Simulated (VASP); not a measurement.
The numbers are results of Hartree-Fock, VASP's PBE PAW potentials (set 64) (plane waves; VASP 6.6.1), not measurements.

VASP input:

**KPOINTS_OPT**
```
named points and PBE's band edges
8
Reciprocal
  0.000000   0.000000   0.000000 1 ! GAMMA
  0.500000   0.000000   0.500000 1 ! X
  0.500000   0.500000   0.500000 1 ! L
  0.500000   0.250000   0.750000 1 ! W
  0.375000   0.375000   0.750000 1 ! K
  0.625000   0.250000   0.625000 1 ! U
  0.464290   0.464290   0.464290 1 ! near an edge
  0.035710   0.000000   0.035710 1 ! near an edge
```

**INCAR**
```
AEXX=1.0
AGGAC=0.0
ALDAC=0.0
ALGO=Normal
EDIFF=1E-6
ENCUT=520
GGA=PE
HFRCUT=-1
ISIF=2
ISMEAR=0
ISYM=3
LASPH=T
LCHARG=F
LHFCALC=T
LMAXMIX=4
LREAL=F
LWAVE=F
NELM=60
PREC=Accurate
PRECFOCK=Fast
SIGMA=0.05
SYSTEM=AgCl
```

**POSCAR**
```
AgCl
1.0
  0.0000000000   2.8032341594   2.8032341594
  2.8032341594   0.0000000000   2.8032341594
  2.8032341594   2.8032341594   0.0000000000
Ag Cl
1 1
Cart
  0.0000000000   0.0000000000   0.0000000000
  2.8032341594   2.8032341594   2.8032341594
```

KPOINTS:
```
Automatic mesh
0
Gamma
6 6 6
0 0 0
```

POTCAR, in this order: Ag Cl (PBE.64 set). Program: vasp_std. Read from the step before: WAVECAR.

The run wrote:

**OSZICAR**
```
       N       E                     dE             d eps       ncg     rms          rms(c)
DAV:   1    -0.111982801201E+02   -0.11198E+02   -0.37804E+00   416   0.281E+01    0.215E+00
DAV:   2    -0.115090817510E+02   -0.31080E+00   -0.71730E-01   421   0.800E+00    0.256E+00
DAV:   3    -0.114971228286E+02    0.11959E-01   -0.83692E-02   421   0.395E+00    0.174E+00
DAV:   4    -0.114829677818E+02    0.14155E-01   -0.36778E-02   416   0.271E+00    0.110E+00
DAV:   5    -0.114806636130E+02    0.23042E-02   -0.13390E-02   416   0.131E+00    0.708E-01
DAV:   6    -0.114805285767E+02    0.13504E-03   -0.30685E-03   416   0.527E-01    0.440E-01
DAV:   7    -0.114804893291E+02    0.39248E-04   -0.70805E-04   416   0.301E-01    0.258E-01
DAV:   8    -0.114804300127E+02    0.59316E-04   -0.21105E-04   416   0.199E-01    0.148E-01
DAV:   9    -0.114803748449E+02    0.55168E-04   -0.56288E-05   416   0.949E-02    0.851E-02
DAV:  10    -0.114803499734E+02    0.24872E-04   -0.33279E-05   416   0.528E-02    0.501E-02
DAV:  11    -0.114803478552E+02    0.21182E-05   -0.24462E-05   416   0.424E-02    0.330E-02
DAV:  12    -0.114803499819E+02   -0.21267E-05   -0.91875E-06   416   0.245E-02    0.236E-02
DAV:  13    -0.114803501225E+02   -0.14061E-06   -0.12192E-06   241   0.875E-03
   1 F= -.11480350E+02 E0= -.11480350E+02  d E =-.231900E-16
       N       E                     dE             ncg
```

OUTCAR:
```
------------------------ aborting loop because EDIFF is reached ----------------------------------------
  FORCE on cell =-STRESS in cart. coord.  units (eV):
  Direction    XX          YY          ZZ          XY          YZ          ZX
  --------------------------------------------------------------------------------------
  Total        2.0668328      2.0668328      2.0668328      0.0000000     -0.0000000     -0.0000000
  in kB       75.1636409     75.1636409     75.1636409      0.0000000     -0.0000000     -0.0000000
  external PRESSURE =      75.1636409 kB  Pullay stress =       0.0000000 kB
  volume of cell :       44.06
      direct lattice vectors                 reciprocal lattice vectors
     0.000000000  2.803234159  2.803234159    -0.178365406  0.178365406  0.178365406
     2.803234159  0.000000000  2.803234159     0.178365406 -0.178365406  0.178365406
     2.803234159  2.803234159  0.000000000     0.178365406  0.178365406 -0.178365406
  FREE ENERGIE OF THE ION-ELECTRON SYSTEM (eV)
  ---------------------------------------------------
  free  energy   TOTEN  =       -11.4803501225 eV

  energy  without entropy=      -11.4803501225  energy(sigma->0) =      -11.48035012

  exchange ACFDT corr.  =         0.00000000  see jH, gK, PRB 81, 115126
```
(Selected blocks of OUTCAR.)

The compound is AgCl in the rock salt structure. Its cell was relaxed with PBE and held fixed here, so it isn't relaxed under Hartree-Fock, as the pressure shows.
